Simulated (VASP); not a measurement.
```xyz
6
Lattice="3.1880 0.0000 0.0000 -1.5940 2.7609 0.0000 0.0000 0.0000 25.0586" Properties=species:S:1:pos:R:3 pbc="T T T"
W      0.0000     1.8406    15.9704
W      1.5940     0.9203     9.0883
S      0.0000     1.8406     7.4379
S      1.5940     0.9203    17.6207
S      1.5940     0.9203    14.3195
S      0.0000     1.8406    10.7391
```

Method: PBE GGA, VASP's PBE PAW potentials (set 64) (plane waves; VASP). Numerical set-up: PREC = Normal, EDIFF = 1E-5, 400 eV cut-off, 10×10×1 Γ-centred mesh, Gaussian smearing of 0.050 eV, potentials W_sv S.

Task: The ions are relaxed. Predict the relaxed structure.

Result: 
```xyz
6
Lattice="3.1880 0.0000 0.0000 -1.5940 2.7609 0.0000 0.0000 0.0000 25.0586" Properties=species:S:1:pos:R:3 pbc="T T T"
W      0.0000     1.8406    15.9705
W      1.5940     0.9203     9.0881
S      0.0000     1.8406     7.5174
S      1.5940     0.9203    17.5412
S      1.5940     0.9203    14.4002
S      0.0000     1.8406    10.6585
```

Task: How much energy does the relaxation gain?

Result: The energy (σ→0) changes by -38.6 meV/atom, in 3 ionic steps.

The cell is a sheet with vacuum, built from a database entry that may be metastable or hypothetical.
